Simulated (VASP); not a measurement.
Output of a VASP run:

OSZICAR:
```
...
DAV:   6    -0.519818242731E+02   -0.20021E-05   -0.27228E-06   624   0.984E-03
  10 F= -.51981824E+02 E0= -.51981824E+02  d E =-.539503E-02
       N       E                     dE             d eps       ncg     rms          rms(c)
DAV:   1    -0.519817175885E+02    0.10468E-03   -0.13095E-01   751   0.156E+00    0.165E-01
DAV:   2    -0.519823741134E+02   -0.65652E-03   -0.77817E-03   912   0.372E-01    0.578E-02
DAV:   3    -0.519823463985E+02    0.27715E-04   -0.12002E-04   929   0.635E-02    0.444E-02
DAV:   4    -0.519823396462E+02    0.67523E-05   -0.76300E-05   912   0.472E-02
  11 F= -.51982340E+02 E0= -.51982340E+02  d E =-.591040E-02
       N       E                     dE             d eps       ncg     rms          rms(c)
DAV:   1    -0.519831976850E+02   -0.85129E-03   -0.24806E-01   744   0.215E+00    0.204E-01
DAV:   2    -0.519843333632E+02   -0.11357E-02   -0.13537E-02   912   0.486E-01    0.849E-02
DAV:   3    -0.519843172372E+02    0.16126E-04   -0.29909E-04   914   0.838E-02    0.604E-02
DAV:   4    -0.519843016242E+02    0.15613E-04   -0.67213E-05   912   0.377E-02    0.298E-02
DAV:   5    -0.519843050424E+02   -0.34182E-05   -0.27881E-05   746   0.238E-02
  12 F= -.51984305E+02 E0= -.51984305E+02  d E =-.196540E-02
       N       E                     dE             d eps       ncg     rms          rms(c)
DAV:   1    -0.519842870145E+02    0.14610E-04   -0.35016E-02   744   0.809E-01    0.805E-02
DAV:   2    -0.519844526238E+02   -0.16561E-03   -0.19897E-03   920   0.185E-01    0.302E-02
DAV:   3    -0.519844509093E+02    0.17145E-05   -0.43310E-05   842   0.322E-02    0.211E-02
DAV:   4    -0.519844491891E+02    0.17202E-05   -0.90930E-06   617   0.146E-02
  13 F= -.51984449E+02 E0= -.51984449E+02  d E =-.210954E-02
       N       E                     dE             d eps       ncg     rms          rms(c)
DAV:   1    -0.519844720908E+02   -0.21181E-04   -0.25534E-01   744   0.216E+00    0.228E-01
DAV:   2    -0.519857219566E+02   -0.12499E-02   -0.14346E-02   920   0.495E-01    0.840E-02
DAV:   3    -0.519856773788E+02    0.44578E-04   -0.22167E-04   905   0.840E-02    0.594E-02
DAV:   4    -0.519856619330E+02    0.15446E-04   -0.14997E-04   920   0.639E-02    0.269E-02
DAV:   5    -0.519856708863E+02   -0.89533E-05   -0.56185E-05   898   0.325E-02
  14 F= -.51985671E+02 E0= -.51985671E+02  d E =-.122170E-02
       N       E                     dE             d eps       ncg     rms          rms(c)
DAV:   1    -0.519856574812E+02    0.44518E-05   -0.80593E-03   744   0.384E-01    0.419E-02
DAV:   2    -0.519856992570E+02   -0.41776E-04   -0.48238E-04   920   0.895E-02    0.157E-02
DAV:   3    -0.519856993126E+02   -0.55575E-07   -0.85786E-06   610   0.164E-02    0.104E-02
DAV:   4    -0.519857000687E+02   -0.75614E-06   -0.45667E-06   596   0.115E-02
  15 F= -.51985700E+02 E0= -.51985700E+02  d E =-.125088E-02
       N       E                     dE             d eps       ncg     rms          rms(c)
DAV:   1    -0.519858626080E+02   -0.16330E-03   -0.93697E-02   744   0.130E+00    0.129E-01
DAV:   2    -0.519863245925E+02   -0.46198E-03   -0.53213E-03   912   0.299E-01    0.499E-02
DAV:   3    -0.519863152060E+02    0.93865E-05   -0.84532E-05   922   0.477E-02    0.365E-02
DAV:   4    -0.519863131094E+02    0.20966E-05   -0.54858E-05   824   0.372E-02
  16 F= -.51986313E+02 E0= -.51986313E+02  d E =-.613041E-03
```

OUTCAR:
```
------------------------ aborting loop because EDIFF is reached ----------------------------------------
  FORCE on cell =-STRESS in cart. coord.  units (eV):
  Direction    XX          YY          ZZ          XY          YZ          ZX
  --------------------------------------------------------------------------------------
  Total       -0.6553619     -1.7842134     -0.2513120      0.0000000      0.0000000      0.0000000
  in kB       -2.1181933     -5.7667511     -0.8122648      0.0000000      0.0000000      0.0000000
  external PRESSURE =      -2.8990697 kB  Pullay stress =       0.0000000 kB
  volume of cell :      495.71
      direct lattice vectors                 reciprocal lattice vectors
     5.181411891  0.000000000  0.000000000     0.192997589  0.000000000  0.000000000
     0.000000000  3.663811630  0.000000000     0.000000000  0.272939796  0.000000000
     0.000000000  0.000000000 26.112286712     0.000000000  0.000000000  0.038296148
 POSITION                                       TOTAL-FORCE (eV/Angst)
 -----------------------------------------------------------------------------------
      4.88748      0.00000     17.20092         0.010170      0.000000     -0.013989
      2.67477      1.83191     15.88129        -0.010413      0.000000     -0.005491
      0.07498      0.00000     13.94771        -0.012977      0.000000      0.018038
      2.66568      1.83191     12.16458        -0.012977      0.000000     -0.018038
      0.08407      0.00000     10.23099        -0.010413      0.000000      0.005491
      2.29678      1.83191      8.91137         0.010170      0.000000      0.013989
      1.37252      0.00000     15.80127         0.000090      0.000000      0.003986
      3.88007      1.83191     17.76964         0.011637      0.000000     -0.009571
      1.35906      0.00000     12.11904         0.001493      0.000000     -0.001947
      3.94976      1.83191     13.99324         0.001493      0.000000      0.001947
      1.28937      0.00000      8.34264         0.011637      0.000000      0.009571
      3.96322      1.83191     10.31102         0.000090      0.000000     -0.003986
 -----------------------------------------------------------------------------------
    total drift:                                0.001115      0.000000      0.000000
  FREE ENERGIE OF THE ION-ELECTRON SYSTEM (eV)
  ---------------------------------------------------
  free  energy   TOTEN  =       -51.9863131094 eV

  energy  without entropy=      -51.9863131094  energy(sigma->0) =      -51.98631311

 reached required accuracy - stopping structural energy minimisation
```
(Selected blocks of OUTCAR.)

### POSCAR
```
BeSe(110) slab
1
    5.1814118910    -0.0000000000    -0.0000000000
   -0.0000000000     3.6638116301     0.0000000000
    0.0000000000     0.0000000000    26.1122867123
Be Se
6 6
Direct
  0.0000000000   0.0000000000   0.6753870000
  0.5000000000   0.5000000000   0.6052320000
  0.0000000000   0.0000000000   0.5350770000
  0.5000000000   0.5000000000   0.4649230000
  0.0000000000   0.0000000000   0.3947680000
  0.5000000000   0.5000000000   0.3246130000
  0.2500000000   0.0000000000   0.6052320000
  0.7500000000   0.5000000000   0.6753870000
  0.2500000000   0.0000000000   0.4649230000
  0.7500000000   0.5000000000   0.5350770000
  0.2500000000   0.0000000000   0.3246130000
  0.7500000000   0.5000000000   0.3947680000
```

Problem. Write an INCAR and KPOINTS that could have produced this output.

Solution. This is not unique; one that fits is the input of the run itself, PBE GGA, plane waves, VASP's PBE PAW potentials (set 64).

**KPOINTS**
```
Automatic mesh
0
Gamma
4 6 1
0 0 0
```

### INCAR
```
SYSTEM=BeSe(110) slab
PREC=Normal; ENCUT=400; LREAL=.FALSE.
LASPH=.TRUE.
EDIFF=1E-5; NELM=100; NELMIN=4
ALGO=Normal; LMAXMIX=4
ISMEAR=0; SIGMA=0.05
GGA=PE
IBRION=2; NSW=50; ISIF=2
EDIFFG=-0.03
LWAVE=.TRUE.; LCHARG=.FALSE.
DIPOL=0.5 0.5 0.5
LDIPOL=.TRUE.; IDIPOL=3
```

POTCAR, in this order: Be Se (PBE.64 set). Program: vasp_std.

The cell is a thin slab with vacuum, built from BeSe (zinc blende): (110) face.
